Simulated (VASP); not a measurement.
Input:

```
CELL_PARAMETERS angstrom
      1.49423    -2.54927     0.00000
      1.49423     2.54927     0.00000
      0.00000     0.00000     3.22158
ATOMIC_POSITIONS crystal
  Al 0.00000 0.00000 0.00000
  B  0.33333 0.66667 0.50000
  B  0.66667 0.33333 0.50000
```

Level of theory: r2SCAN meta-GGA, VASP's PBE PAW potentials (set 64) (plane waves; VASP). Run with 600 eV cut-off, 12×12×10 Γ-centred mesh, first-order Methfessel-Paxton smearing of 0.10 eV, potentials Al B.

Problem. Give the force on each atom (eV/Å).

Solution. 
```
atom     Fx      Fy     Fz
----  -----  ------  -----
Al1   0.000   0.000  0.000
B2    0.000   0.072  0.000
B3    0.000  -0.072  0.000
```

Problem. Give the stress tensor in GPa (positive for a compressed cell).

Solution. 
```
 2.58   0.00   0.00
 0.00  11.02   0.00
 0.00   0.00   5.39
```
The pressure is its mean diagonal, 6.33 GPa.

The compound is AlB2 in the AlB2 type structure. This cell was strained or had an atom moved on purpose. The electron count is odd and the run is not spin-polarised, which forces a metal.
